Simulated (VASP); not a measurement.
Level of theory: modified Becke-Johnson potential (mBJ), VASP's PBE PAW potentials (set 64) (plane waves; VASP).

VASP ran on this input.

### POSCAR
```
TlBr
1
    4.0476672739     0.0000000000     0.0000000000
    0.0000000000     4.0476672739     0.0000000000
    0.0000000000     0.0000000000     4.0476672739
Tl Br
1 1
Direct
  0.0000000000   0.0000000000   0.0000000000
  0.5000000000   0.5000000000   0.5000000000
```

### KPOINTS_OPT
```
k-points along high-symmetry lines
11
Line-mode
Reciprocal
  0.000000   0.000000   0.000000 ! GAMMA
  0.000000   0.500000   0.000000 ! X

  0.000000   0.500000   0.000000 ! X
  0.500000   0.500000   0.000000 ! M

  0.500000   0.500000   0.000000 ! M
  0.000000   0.000000   0.000000 ! GAMMA

  0.000000   0.000000   0.000000 ! GAMMA
  0.500000   0.500000   0.500000 ! R

  0.500000   0.500000   0.500000 ! R
  0.000000   0.500000   0.000000 ! X

  0.500000   0.500000   0.500000 ! R
  0.500000   0.500000   0.000000 ! M
```

KPOINTS:
```
kpoints
0
Gamma
  6 6 6
0 0 0
```

**INCAR**
```
SYSTEM  =  TlBr
PREC  =  Accurate; ENCUT  =  520; LREAL  =  F
LASPH  =  T
EDIFF  =  1E-6; NELM  =  200; ALGO  =  Normal
LMAXMIX  =  4; LMIXTAU  =  T
ISMEAR  =  0; SIGMA  =  0.05
METAGGA  =  MBJ
ISIF  =  0
LWAVE  =  F; LCHARG  =  F
```

POTCAR, in this order: Tl_d Br (PBE.64 set). Program: vasp_std. Read from the step before: WAVECAR.

The run wrote:

File OSZICAR:
```
...
DAV:  10     0.101210386366E+04   -0.22400E+03   -0.17408E+03   698   0.432E+02    0.244E+02
DAV:  11     0.124096419818E+04    0.22886E+03   -0.10220E+03   572   0.230E+02    0.169E+02
DAV:  12     0.123885354258E+04   -0.21107E+01   -0.47573E+01   560   0.355E+01    0.521E+01
DAV:  13     0.123242034903E+04   -0.64332E+01   -0.31469E+01   608   0.519E+01    0.105E+02
DAV:  14     0.123499286945E+04    0.25725E+01   -0.34773E+00   572   0.186E+01    0.117E+02
DAV:  15     0.123833806698E+04    0.33452E+01   -0.71276E+00   560   0.229E+01    0.103E+02
DAV:  16     0.123726125195E+04   -0.10768E+01   -0.17957E+00   602   0.150E+01    0.888E+01
DAV:  17     0.123473057142E+04   -0.25307E+01   -0.64060E-01   566   0.836E+00    0.857E+01
DAV:  18     0.123950901228E+04    0.47784E+01   -0.58025E+00   560   0.186E+01    0.555E+01
DAV:  19     0.123995166930E+04    0.44266E+00   -0.32982E-01   572   0.547E+00    0.555E+01
DAV:  20     0.123941919240E+04   -0.53248E+00   -0.15214E+00   560   0.113E+01    0.756E+01
DAV:  21     0.124008853158E+04    0.66934E+00   -0.22700E+01   560   0.491E+01    0.139E+02
DAV:  22     0.123842567091E+04   -0.16629E+01   -0.85264E-01   560   0.955E+00    0.128E+02
DAV:  23     0.124179844675E+04    0.33728E+01   -0.12858E+01   560   0.336E+01    0.911E+01
DAV:  24     0.123991481562E+04   -0.18836E+01   -0.38086E-01   560   0.692E+00    0.907E+01
DAV:  25     0.123946929322E+04   -0.44552E+00   -0.16650E-01   560   0.484E+00    0.867E+01
DAV:  26     0.124109429482E+04    0.16250E+01   -0.93587E-01   566   0.795E+00    0.776E+01
DAV:  27     0.122275713639E+04   -0.18337E+02   -0.93749E+01   648   0.884E+01    0.592E+01
DAV:  28     0.123798179631E+04    0.15225E+02   -0.43280E+01   560   0.527E+01    0.954E+01
DAV:  29     0.123809607935E+04    0.11428E+00   -0.98367E-01   566   0.957E+00    0.920E+01
DAV:  30     0.123976392043E+04    0.16678E+01   -0.16749E+00   632   0.102E+01    0.871E+01
DAV:  31     0.123778105631E+04   -0.19829E+01   -0.47504E+00   566   0.196E+01    0.101E+02
DAV:  32     0.123942523482E+04    0.16442E+01   -0.20887E+00   572   0.125E+01    0.929E+01
DAV:  33     0.123991398976E+04    0.48875E+00   -0.22531E-01   566   0.433E+00    0.909E+01
DAV:  34     0.123792561442E+04   -0.19884E+01   -0.66682E-01   566   0.700E+00    0.906E+01
DAV:  35     0.123929431558E+04    0.13687E+01   -0.55109E+00   566   0.208E+01    0.791E+01
DAV:  36     0.124082267072E+04    0.15284E+01   -0.25189E+01   566   0.521E+01    0.284E+01
DAV:  37     0.123904299739E+04   -0.17797E+01   -0.21122E+00   566   0.139E+01    0.217E+01
DAV:  38     0.123906856853E+04    0.25571E-01   -0.72566E-02   560   0.318E+00    0.207E+01
DAV:  39     0.123890306177E+04   -0.16551E+00   -0.16109E-02   560   0.132E+00    0.211E+01
DAV:  40     0.123887787073E+04   -0.25191E-01   -0.12036E-02   560   0.113E+00    0.188E+01
DAV:  41     0.123893832151E+04    0.60451E-01   -0.61894E-03   572   0.791E-01    0.170E+01
DAV:  42     0.123899116721E+04    0.52846E-01   -0.56758E-03   560   0.694E-01    0.152E+01
DAV:  43     0.123900017108E+04    0.90039E-02   -0.40679E-03   560   0.594E-01    0.137E+01
DAV:  44     0.123902373549E+04    0.23564E-01   -0.58345E-03   560   0.681E-01    0.120E+01
DAV:  45     0.123900828109E+04   -0.15454E-01   -0.25583E-03   560   0.462E-01    0.110E+01
DAV:  46     0.123900535346E+04   -0.29276E-02   -0.36172E-03   560   0.550E-01    0.100E+01
DAV:  47     0.123894863996E+04   -0.56714E-01   -0.63236E-04   560   0.273E-01    0.102E+01
DAV:  48     0.123898208694E+04    0.33447E-01   -0.31019E-03   560   0.529E-01    0.984E+00
DAV:  49     0.123900079949E+04    0.18713E-01   -0.27626E-03   560   0.442E-01    0.102E+01
DAV:  50     0.123906820342E+04    0.67404E-01   -0.96013E-03   560   0.858E-01    0.983E+00
DAV:  51     0.123916202713E+04    0.93824E-01   -0.35317E-02   560   0.160E+00    0.938E+00
DAV:  52     0.123997044968E+04    0.80842E+00   -0.10943E+00   560   0.951E+00    0.126E+01
DAV:  53     0.123650953915E+04   -0.34609E+01   -0.24098E+01   572   0.548E+01    0.826E+01
DAV:  54     0.120805974085E+04   -0.28450E+02   -0.16140E+02   714   0.109E+02    0.152E+01
DAV:  55     0.124643041602E+04    0.38371E+02   -0.16316E+02   560   0.914E+01    0.894E+01
DAV:  56     0.123627144312E+04   -0.10159E+02   -0.17656E+01   602   0.431E+01    0.790E+01
DAV:  57     0.123998450721E+04    0.37131E+01   -0.16969E+01   572   0.425E+01    0.276E+01
DAV:  58     0.123927017189E+04   -0.71434E+00   -0.64434E-01   560   0.652E+00    0.172E+01
DAV:  59     0.123957577865E+04    0.30561E+00   -0.73727E-01   560   0.741E+00    0.167E+01
DAV:  60    -0.275747802541E+04   -0.39971E+04   -0.39453E+04   828   0.544E+03    0.414E+03
DAV:  61     0.730071098232E+03    0.34875E+04   -0.14518E+04   970   0.131E+03    0.642E+02
DAV:  62     0.105003650292E+04    0.31997E+03   -0.21826E+03   906   0.441E+02    0.132E+03
DAV:  63     0.114762330575E+04    0.97587E+02   -0.52602E+02   784   0.214E+02    0.759E+02
DAV:  64     0.965490343155E+03   -0.18213E+03   -0.31231E+03   560   0.422E+03    0.115E+03
DAV:  65     0.114876300829E+04    0.18327E+03   -0.63227E+02   798   0.366E+02    0.153E+02
DAV:  66     0.102222404237E+04   -0.12654E+03   -0.39139E+02   934   0.377E+02    0.442E+02
DAV:  67     0.947913424667E+03   -0.74311E+02   -0.41940E+02   944   0.174E+02    0.385E+02
DAV:  68     0.128144316217E+04    0.33353E+03   -0.28062E+03   776   0.557E+02    0.124E+03
DAV:  69     0.120667528044E+04   -0.74768E+02   -0.30968E+03   756   0.658E+02    0.122E+02
DAV:  70     0.140697837438E+04    0.20030E+03   -0.23965E+03   648   0.176E+03    0.251E+02
DAV:  71     0.133992599445E+04   -0.67052E+02   -0.11306E+03   656   0.508E+02    0.227E+02
DAV:  72     0.133309110635E+04   -0.68349E+01   -0.66854E+02  1046   0.348E+02    0.685E+02
DAV:  73     0.139480621080E+04    0.61715E+02   -0.11313E+03   670   0.607E+02    0.228E+02
DAV:  74     0.119557428428E+04   -0.19923E+03   -0.33128E+03  1096   0.497E+02    0.277E+03
DAV:  75     0.124519138824E+04    0.49617E+02   -0.30515E+03   560   0.648E+02    0.845E+02
DAV:  76     0.382684298921E+04    0.25817E+04   -0.55139E+03   704   0.296E+03    0.127E+03
DAV:  77     0.134089981472E+04   -0.24859E+04   -0.20419E+03   634   0.613E+02    0.644E+02
DAV:  78     0.579156784053E+03   -0.76174E+03   -0.71583E+03  1024   0.273E+02    0.106E+04
DAV:  79     0.671664728891E+03    0.92508E+02   -0.86764E+03   876   0.146E+03    0.805E+02
DAV:  80     0.116761777086E+04    0.49595E+03   -0.34384E+03   670   0.627E+02    0.708E+02
DAV:  81     0.143637767848E+04    0.26876E+03   -0.48995E+03   632   0.314E+03    0.202E+02
DAV:  82     0.130040361007E+04   -0.13597E+03   -0.21095E+03   928   0.835E+02    0.837E+02
DAV:  83     0.129170567467E+04   -0.86979E+01   -0.52328E+02   810   0.238E+02    0.196E+02
DAV:  84     0.130366309368E+04    0.11957E+02   -0.12232E+02   814   0.223E+02    0.177E+02
DAV:  85     0.110719865790E+04   -0.19646E+03   -0.37834E+03   680   0.136E+03    0.130E+03
DAV:  86     0.993056189876E+03   -0.11414E+03   -0.36420E+03  1032   0.542E+02    0.492E+03
DAV:  87     0.111979952274E+04    0.12674E+03   -0.25194E+03   740   0.414E+02    0.113E+03
DAV:  88     0.148391725239E+04    0.36412E+03   -0.43722E+03   640   0.138E+03    0.130E+03
DAV:  89     0.152617696055E+04    0.42260E+02   -0.33392E+03   746   0.601E+02    0.263E+03
DAV:  90     0.122879203737E+04   -0.29738E+03   -0.33458E+03   852   0.672E+02    0.115E+03
DAV:  91     0.134187328787E+04    0.11308E+03   -0.14465E+03   596   0.322E+02    0.804E+02
DAV:  92     0.272906007506E+03   -0.10690E+04   -0.83953E+03  1050   0.604E+02    0.108E+04
DAV:  93     0.991077893092E+03    0.71817E+03   -0.88178E+03   674   0.880E+02    0.177E+03
DAV:  94     0.110759150270E+04    0.11651E+03   -0.69375E+03   794   0.150E+03    0.742E+02
DAV:  95     0.134252425383E+04    0.23493E+03   -0.28774E+03   840   0.918E+02    0.797E+01
DAV:  96     0.141900367244E+04    0.76479E+02   -0.75081E+03   560   0.383E+03    0.334E+02
DAV:  97     0.131651632425E+04   -0.10249E+03   -0.21528E+03   720   0.756E+02    0.717E+02
DAV:  98     0.140880994316E+04    0.92294E+02   -0.33987E+03   560   0.105E+03    0.595E+02
DAV:  99     0.801222687354E+03   -0.60759E+03   -0.63028E+03  1084   0.167E+02    0.114E+03
```

### OUTCAR
```


     CMBJ =    1.0000

     CMBJA=   -0.0120

     CMBJB=    1.0230

     CMBJE=    0.5000

    CMBJ =       NaN
```
(Selected blocks of OUTCAR.)

### stdout
```
...
DAV:  76     0.382684298921E+04    0.25817E+04   -0.55139E+03   704   0.296E+03    0.127E+03
DAV:  77     0.134089981472E+04   -0.24859E+04   -0.20419E+03   634   0.613E+02    0.644E+02
DAV:  78     0.579156784053E+03   -0.76174E+03   -0.71583E+03  1024   0.273E+02    0.106E+04
DAV:  79     0.671664728891E+03    0.92508E+02   -0.86764E+03   876   0.146E+03    0.805E+02
DAV:  80     0.116761777086E+04    0.49595E+03   -0.34384E+03   670   0.627E+02    0.708E+02
DAV:  81     0.143637767848E+04    0.26876E+03   -0.48995E+03   632   0.314E+03    0.202E+02
DAV:  82     0.130040361007E+04   -0.13597E+03   -0.21095E+03   928   0.835E+02    0.837E+02
DAV:  83     0.129170567467E+04   -0.86979E+01   -0.52328E+02   810   0.238E+02    0.196E+02
DAV:  84     0.130366309368E+04    0.11957E+02   -0.12232E+02   814   0.223E+02    0.177E+02
DAV:  85     0.110719865790E+04   -0.19646E+03   -0.37834E+03   680   0.136E+03    0.130E+03
DAV:  86     0.993056189876E+03   -0.11414E+03   -0.36420E+03  1032   0.542E+02    0.492E+03
DAV:  87     0.111979952274E+04    0.12674E+03   -0.25194E+03   740   0.414E+02    0.113E+03
DAV:  88     0.148391725239E+04    0.36412E+03   -0.43722E+03   640   0.138E+03    0.130E+03
DAV:  89     0.152617696055E+04    0.42260E+02   -0.33392E+03   746   0.601E+02    0.263E+03
DAV:  90     0.122879203737E+04   -0.29738E+03   -0.33458E+03   852   0.672E+02    0.115E+03
DAV:  91     0.134187328787E+04    0.11308E+03   -0.14465E+03   596   0.322E+02    0.804E+02
DAV:  92     0.272906007506E+03   -0.10690E+04   -0.83953E+03  1050   0.604E+02    0.108E+04
DAV:  93     0.991077893092E+03    0.71817E+03   -0.88178E+03   674   0.880E+02    0.177E+03
DAV:  94     0.110759150270E+04    0.11651E+03   -0.69375E+03   794   0.150E+03    0.742E+02
DAV:  95     0.134252425383E+04    0.23493E+03   -0.28774E+03   840   0.918E+02    0.797E+01
DAV:  96     0.141900367244E+04    0.76479E+02   -0.75081E+03   560   0.383E+03    0.334E+02
DAV:  97     0.131651632425E+04   -0.10249E+03   -0.21528E+03   720   0.756E+02    0.717E+02
DAV:  98     0.140880994316E+04    0.92294E+02   -0.33987E+03   560   0.105E+03    0.595E+02
DAV:  99     0.801222687354E+03   -0.60759E+03   -0.63028E+03  1084   0.167E+02    0.114E+03

 -----------------------------------------------------------------------------
|                                                                             |
|     EEEEEEE  RRRRRR   RRRRRR   OOOOOOO  RRRRRR      ###     ###     ###     |
|     E        R     R  R     R  O     O  R     R     ###     ###     ###     |
|     E        R     R  R     R  O     O  R     R     ###     ###     ###     |
|     EEEEE    RRRRRR   RRRRRR   O     O  RRRRRR       #       #       #      |
|     E        R   R    R   R    O     O  R   R                               |
|     E        R    R   R    R   O     O  R    R      ###     ###     ###     |
|     EEEEEEE  R     R  R     R  OOOOOOO  R     R     ###     ###     ###     |
|                                                                             |
|     EDDAV: Call to ZHEGV failed. Returncode = 7 1 8                         |
|                                                                             |
|       ---->  I REFUSE TO CONTINUE WITH THIS SICK JOB ... BYE!!! <----       |
|                                                                             |
 -----------------------------------------------------------------------------
```

VASP stops with an error: EDDAV: Call to ZHEGV failed. Returncode = 7 1 8 ----> I REFUSE TO CONTINUE WITH THIS SICK JOB ... BYE!!! <----

mBJ is a potential without an energy functional, so only the levels of a converged run would count. This run gives none: its self-consistency cycle never converged, and CMBJ became NaN.

The compound is TlBr in the CsCl type structure. It was relaxed first. The cell's shape comes from a PBE relaxation.
